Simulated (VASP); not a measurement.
# N on Cu(111): which site?, part 2 of 7

Where does N sit on Cu(111), and how strongly does it bind?

VASP 6.6.1, plane waves and PAW; the level of theory is named at each step.

So far. Step 3 (The bulk reference, job self-consistent run, k-mesh …): The run ends at a pressure of -0.65 GPa.

## 4. Relaxing the slab

Level of this step: RPBE; plane waves and PAW (Cu) (VASP).

System of this step: Cu(111). The cell holds 12 atoms: 12 Cu. Its edges and angles: a = 5.205 Å, b = 5.205 Å, c = 19.250 Å, α = 90.0°, β = 90.0°, γ = 60.0°. It derives from Cu. 3 layers of fcc Cu, cut at this functional's lattice. Vacuum lies along c.

The free atoms relax, while those held by selective dynamics keep their cut positions.

INCAR reads:

```
SYSTEM = Cu
PREC = Normal
ENCUT = 440
EDIFF = 1E-05
NELM = 120
ISMEAR = 1
SIGMA = 0.15
LREAL = Auto
ALGO = Fast
GGA = RP
NBANDS = 81
LASPH = .TRUE.
LORBIT = 11
LWAVE = .FALSE.
LCHARG = .FALSE.
KPAR = 4
IBRION = 2
NSW = 40
ISIF = 2
EDIFFG = -0.03
POTIM = 0.4
MAXMIX = 40
IDIPOL = 3
LDIPOL = .TRUE.
DIPOL = 0.5 0.5 0.5
```

POSCAR reads:

```
Cu
1.0
    5.2047758275      0.0000000000      0.0000000000
    2.6023879138      4.5074680876      0.0000000000
    0.0000000000      0.0000000000     19.2496816677
Cu
12
Selective dynamics
Direct
    0.1666666700      0.1666666700      0.3896168300  F F F
    0.6666666700      0.1666666700      0.3896168300  F F F
    0.1666666700      0.6666666700      0.3896168300  F F F
    0.6666666700      0.6666666700      0.3896168300  F F F
    0.8333333300      0.3333333300      0.5000000000  T T T
    0.3333333300      0.3333333300      0.5000000000  T T T
    0.8333333300      0.8333333300      0.5000000000  T T T
    0.3333333300      0.8333333300      0.5000000000  T T T
    0.0000000000      0.0000000000      0.6103831700  T T T
    0.5000000000      0.0000000000      0.6103831700  T T T
    0.0000000000      0.5000000000      0.6103831700  T T T
    0.5000000000      0.5000000000      0.6103831700  T T T
```

KPOINTS reads:

```
Automatic mesh
0
Gamma
6 6 1
0 0 0
```

Potentials, in the order of the species: Cu (PBE family, release 64).

Command:

```sh
mpirun -np 4 vasp_std
```

The program printed:

```text
[banner, memory and clock lines left out]
running    4 mpi-ranks, on    1 nodes
 distrk:  each k-point on    1 cores,    4 groups
 distr:  one band on    1 cores,    1 groups

 POSCAR found type information on POSCAR Cu
 POSCAR found :  1 types and      12 ions
 [... a notice as in an earlier step ...]

 LDA part: xc-table for (Slater+PW92), standard interpolation
 POSCAR, INCAR and KPOINTS ok, starting setup
 FFT: planning ... GRIDC
 FFT: planning ... GRID_SOFT
 FFT: planning ... GRID
 WAVECAR not read
 entering main loop
       N       E                     dE             d eps       ncg     rms          rms(c)
DAV:   1     0.112459520857E+04    0.11246E+04   -0.50370E+04  1134   0.171E+03
DAV:   2     0.751250702650E+02   -0.10495E+04   -0.10145E+04  1134   0.392E+02
DAV:   3    -0.387278689032E+02   -0.11385E+03   -0.10514E+03  1221   0.183E+02
DAV:   4    -0.435917497572E+02   -0.48639E+01   -0.48095E+01  1242   0.500E+01
DAV:   5    -0.437245979373E+02   -0.13285E+00   -0.13267E+00  1443   0.631E+00    0.236E+01
RMM:   6    -0.397318620186E+02    0.39927E+01   -0.10007E+02  1138   0.921E+01    0.141E+01
RMM:   7    -0.356560966046E+02    0.40758E+01   -0.21943E+01  1138   0.473E+01    0.169E+00
RMM:   8    -0.356876684462E+02   -0.31572E-01   -0.13691E+00  1185   0.606E+00    0.115E+00
RMM:   9    -0.356898605732E+02   -0.21921E-02   -0.28567E-01  1182   0.266E+00    0.502E-01
RMM:  10    -0.356877586746E+02    0.21019E-02   -0.85527E-02  1197   0.212E+00    0.387E-01
RMM:  11    -0.356850563222E+02    0.27024E-02   -0.24853E-02  1235   0.938E-01    0.326E-01
RMM:  12    -0.356834502650E+02    0.16061E-02   -0.12599E-02  1149   0.863E-01    0.202E-01
RMM:  13    -0.356822187955E+02    0.12315E-02   -0.71346E-03  1158   0.564E-01    0.273E-01
RMM:  14    -0.356811952714E+02    0.10235E-02   -0.10660E-02  1140   0.969E-01    0.153E-01
RMM:  15    -0.356815422497E+02   -0.34698E-03   -0.16142E-03  1175   0.233E-01    0.854E-02
RMM:  16    -0.356818178463E+02   -0.27560E-03   -0.55116E-04  1191   0.131E-01    0.404E-02
RMM:  17    -0.356820118430E+02   -0.19400E-03   -0.35196E-04  1144   0.128E-01    0.199E-02
RMM:  18    -0.356821681763E+02   -0.15633E-03   -0.19947E-04  1107   0.478E-02    0.350E-02
RMM:  19    -0.356821994363E+02   -0.31260E-04   -0.15146E-04  1113   0.112E-01    0.636E-03
RMM:  20    -0.356822636297E+02   -0.64193E-04   -0.16599E-05   683   0.230E-02    0.305E-03
RMM:  21    -0.356823319579E+02   -0.68328E-04   -0.14946E-05   670   0.312E-02    0.102E-02
RMM:  22    -0.356823477980E+02   -0.15840E-04   -0.76078E-06   654   0.253E-02    0.111E-03
RMM:  23    -0.356823652214E+02   -0.17423E-04   -0.25488E-06   626   0.506E-03    0.675E-04
RMM:  24    -0.356823656641E+02   -0.44265E-06   -0.31355E-07   583   0.461E-03
   1 F= -.35682366E+02 E0= -.35665518E+02  d E =-.356824E+02
 curvature:   0.00 expect dE= 0.000E+00 dE for cont linesearch  0.000E+00
 trial: gam= 0.00000 g(F)=  0.136E-02 g(S)=  0.000E+00 ort = 0.000E+00 (trialstep = 0.100E+01)
 search vector abs. value=  0.136E-02
 bond charge predicted
       N       E                     dE             d eps       ncg     rms          rms(c)
DAV:   1    -0.356832406457E+02   -0.87542E-03   -0.30106E-01  1250   0.201E+00    0.353E-02
RMM:   2    -0.356836236157E+02   -0.38297E-03   -0.39324E-03  1146   0.492E-01    0.784E-02
RMM:   3    -0.356836212475E+02    0.23682E-05   -0.14266E-03  1156   0.306E-01    0.234E-02
RMM:   4    -0.356836886632E+02   -0.67416E-04   -0.73466E-04  1462   0.152E-01    0.230E-02
RMM:   5    -0.356836809539E+02    0.77093E-05   -0.47719E-05   800   0.339E-02
   2 F= -.35683681E+02 E0= -.35666814E+02  d E =-.131529E-02
[...]
3 F= -.35686934E+02 E0= -.35670102E+02  d E =-.456851E-02
[...]
4 F= -.35689735E+02 E0= -.35673184E+02  d E =-.736937E-02
[...]
5 F= -.35691145E+02 E0= -.35674654E+02  d E =-.141031E-02
[...]
6 F= -.35695774E+02 E0= -.35679526E+02  d E =-.603871E-02
[...]
7 F= -.35698604E+02 E0= -.35683307E+02  d E =-.886871E-02
 curvature:  -0.59 expect dE=-0.288E-03 dE for cont linesearch -0.941E-06
 trial: gam=-0.15899 g(F)=  0.483E-03 g(S)=  0.000E+00 ort = 0.863E-04 (trialstep = 0.227E+01)
 search vector abs. value=  0.575E-03
 bond charge predicted
       N       E                     dE             d eps       ncg     rms          rms(c)
DAV:   1    -0.356981718338E+02    0.42214E-03   -0.65741E-01  1198   0.301E+00    0.615E-02
RMM:   2    -0.356989037339E+02   -0.73190E-03   -0.83020E-03  1134   0.743E-01    0.113E-01
RMM:   3    -0.356992326495E+02   -0.32892E-03   -0.43525E-03  1556   0.352E-01    0.341E-02
RMM:   4    -0.356992383071E+02   -0.56576E-05   -0.21184E-04  1190   0.659E-02    0.144E-02
RMM:   5    -0.356992491900E+02   -0.10883E-04   -0.55489E-05   902   0.423E-02    0.133E-02
RMM:   6    -0.356992522599E+02   -0.30699E-05   -0.15162E-05   675   0.297E-02
   8 F= -.35699252E+02 E0= -.35683766E+02  d E =-.648508E-03
 trial-energy change:   -0.000649  1 .order   -0.000548   -0.001064   -0.000032
 step:   2.3091(harm=  2.3352)  dis= 0.00485  next Energy=   -35.699253 (dE=-0.649E-03)
 reached required accuracy - stopping structural energy minimisation
```

Run time: 2.4 min. Hardware: 4 MPI ranks of Intel Xeon 6975P-C (Granite Rapids), shared host; peak memory 1.5 GiB; 9.5 min of CPU time.

OUTCAR, selected parts (step 4):

```text
  LATTYP: Found a hexagonal cell.
 ALAT       =     5.2047758275
 C/A-ratio  =     3.6984650839

 Subroutine GETGRP returns: Found 12 space group operations
 (whereof  6 operations were pure point group operations)

The static configuration has the point symmetry C_3v.
 The point group associated with its full space group is D_3d.

 Found      7 irreducible k-points:

   k-points           NKPTS =      7   k-points in BZ     NKDIM =      7   number of bands    NBANDS=     81

   dimension x,y,z NGX =    28 NGY =   28 NGZ =  100
   dimension x,y,z NGXF=    56 NGYF=   56 NGZF=  200

   ENCUT  =  440.0 eV  32.34 Ry    5.69 a.u.   8.90  8.90 32.92*2*pi/ulx,y,z

   NELECT =     132.0000    total number of electrons

 dipolmoment           0.000000      0.000000     -0.000044 electrons x Angstroem

 E-fermi :  -0.6149

 k-point     1 :       0.0000    0.0000    0.0000
  band No.  band energies     occupation
    ...
     59      -1.9197      2.00000
     60      -1.9197      2.00000
     61      -1.9061      2.00000
     62      -1.9060      2.00000
     63      -1.9060      2.00000
     64      -0.5248      0.15919
     65      -0.5151      0.10574
     66      -0.5151      0.10574
     67      -0.5151      0.10556
     68       0.5325     -0.00000
    ...

 k-point     2 :       0.1667    0.0000    0.0000
  band No.  band energies     occupation
    ...
     63      -1.6536      2.00000
     64      -1.6346      2.00000
     65      -0.5998      0.83017
     66      -0.5998      0.82994
     67      -0.5847      0.66687
     68      -0.0644     -0.00000
     69       0.4670     -0.00000
     70       0.4671     -0.00000
     71       1.7121     -0.00000
     72       1.7121     -0.00000
    ...

  Total       -3.3393468     -3.3393468     -0.7405034     -0.0000000      0.0000000      0.0000000
  in kB      -11.8471494    -11.8471494     -2.6271171     -0.0000000      0.0000000      0.0000000
  external PRESSURE =      -8.7738053 kB  Pullay stress =       0.0000000 kB

  energy-cutoff  :      440.00
  volume of cell :      451.60
      direct lattice vectors                 reciprocal lattice vectors
     5.204775827  0.000000000  0.000000000     0.192131234 -0.110927019  0.000000000
     2.602387914  4.507468088  0.000000000     0.000000000  0.221854039  0.000000000
     0.000000000  0.000000000 19.249681668     0.000000000  0.000000000  0.051948911

 POSITION                                       TOTAL-FORCE (eV/Angst)
 -----------------------------------------------------------------------------------
      1.30119      0.75124      7.50000        -0.000000      0.000000      0.000706
      3.90358      0.75124      7.50000        -0.000000      0.000000      0.000706
      2.60239      3.00498      7.50000        -0.000000      0.000000      0.000706
      5.20478      3.00498      7.50000        -0.000000     -0.000000      0.000706
      5.20478      1.50249      9.58829         0.000000      0.000000     -0.001576
      2.60239      1.50249      9.58829        -0.000000     -0.000000     -0.001576
      6.50597      3.75622      9.58829         0.000000      0.000000     -0.001576
      3.90358      3.75622      9.58829         0.000000     -0.000000     -0.001576
      0.00000      0.00000     11.67605         0.000000     -0.000000      0.000871
      2.60239      0.00000     11.67605         0.000000      0.000000      0.000871
      1.30119      2.25373     11.67605         0.000000     -0.000000      0.000871
      3.90358      2.25373     11.67605         0.000000     -0.000000      0.000871
 -----------------------------------------------------------------------------------
    total drift:                                0.000021      0.000012     -0.065874

  FREE ENERGIE OF THE ION-ELECTRON SYSTEM (eV)
  ---------------------------------------------------
  free  energy   TOTEN  =       -35.6992522599 eV

  energy  without entropy=      -35.6527922603  energy(sigma->0) =      -35.68376559

 vacuum level on the upper side and lower side of the slab         3.738         3.747

 total charge
# of ion       s       p       d       tot
------------------------------------------
    1        0.437   0.268   9.184   9.889
    2        0.437   0.268   9.184   9.889
    3        0.437   0.268   9.184   9.889
    4        0.437   0.268   9.184   9.889
    5        0.423   0.341   9.184   9.948
    6        0.423   0.341   9.184   9.948
    7        0.423   0.341   9.184   9.948
    8        0.423   0.341   9.184   9.948
    9        0.437   0.268   9.184   9.889
   10        0.437   0.268   9.184   9.889
   11        0.437   0.268   9.184   9.889
   12        0.437   0.268   9.184   9.889
--------------------------------------------------
tot          5.189   3.510 110.207 118.907

[... 1 part as in an earlier step ...]

[... 7 further parts left out ...]
```

The run keeps the 6 symmetry operations of its start, so it cannot find a distortion of lower symmetry.

Relaxation path:

```
step  energy less that of the first step (eV)  largest force (eV/Å)
   1                                   0.0000                0.0938
   2                                  -0.0013                0.0795
   3                                  -0.0046                0.0573
   4                                  -0.0074                0.1121
   5                                  -0.0088                0.1074
   6                                  -0.0134                0.0995
   7                                  -0.0162                0.0453
   8                                  -0.0169                0.0016
```

The atoms that moved most (Å):

| atom | dx | dy | dz | length |
| --- | --- | --- | --- | --- |
| Cu12 | 0.000 | 0.000 | -0.074 | 0.074 |
| Cu11 | 0.000 | 0.000 | -0.074 | 0.074 |
| Cu10 | 0.000 | 0.000 | -0.074 | 0.074 |
| Cu9 | 0.000 | 0.000 | -0.074 | 0.074 |
| Cu8 | 0.000 | 0.000 | -0.037 | 0.037 |
| Cu7 | 0.000 | 0.000 | -0.037 | 0.037 |
| Cu6 | 0.000 | 0.000 | -0.037 | 0.037 |
| Cu5 | 0.000 | 0.000 | -0.037 | 0.037 |

The relaxed structure:

```cif
data_structure
_symmetry_space_group_name_H-M 'P 1'
_symmetry_Int_Tables_number 1
_cell_length_a 5.2048
_cell_length_b 5.2048
_cell_length_c 19.2497
_cell_angle_alpha 90.000
_cell_angle_beta 90.000
_cell_angle_gamma 60.000
_cell_volume 451.60
loop_
_atom_site_label
_atom_site_type_symbol
_atom_site_fract_x
_atom_site_fract_y
_atom_site_fract_z
_atom_site_occupancy
Cu1 Cu 0.16667 0.16667 0.38962 1
Cu2 Cu 0.66667 0.16667 0.38962 1
Cu3 Cu 0.16667 0.66667 0.38962 1
Cu4 Cu 0.66667 0.66667 0.38962 1
Cu5 Cu 0.83333 0.33333 0.49810 1
Cu6 Cu 0.33333 0.33333 0.49810 1
Cu7 Cu 0.83333 0.83333 0.49810 1
Cu8 Cu 0.33333 0.83333 0.49810 1
Cu9 Cu 0.00000 0.00000 0.60656 1
Cu10 Cu 0.50000 0.00000 0.60656 1
Cu11 Cu 0.00000 0.50000 0.60656 1
Cu12 Cu 0.50000 0.50000 0.60656 1
```

Numbers from this step:

```
electronic cycles       : 101
electrons               : 132
free energy (TOTEN)     : -35.70 eV
energy at zero smearing : -35.68 eV
Fermi energy            : -0.6149 eV
dipole moment           : 0, 0, -4.40e-5 e·Å
```

The run ended after 8 ionic steps, 0.017 eV below its first step, once the forces on the free atoms met EDIFFG = -0.03.

[end of part 2 of 7]

[Lines on the potential files, build, host, timing and source positions are cut from VASP's logs without a mark.]

[Logs are printed without paths, hosts, clocks, repeated set-up lines and the standing remarks that a program may print on its own settings, such as how far it seeks lower states.]

[Hosts, paths, dates, database ids (printed as entryN), source tags and the programs' standing remarks are cut or masked in the printed files.]

[Runs that stopped without an error message from VASP are left out.]

[In band tables of VASP the shares of atoms and orbitals are scaled to a sum of 1 inside the atoms' spheres.]
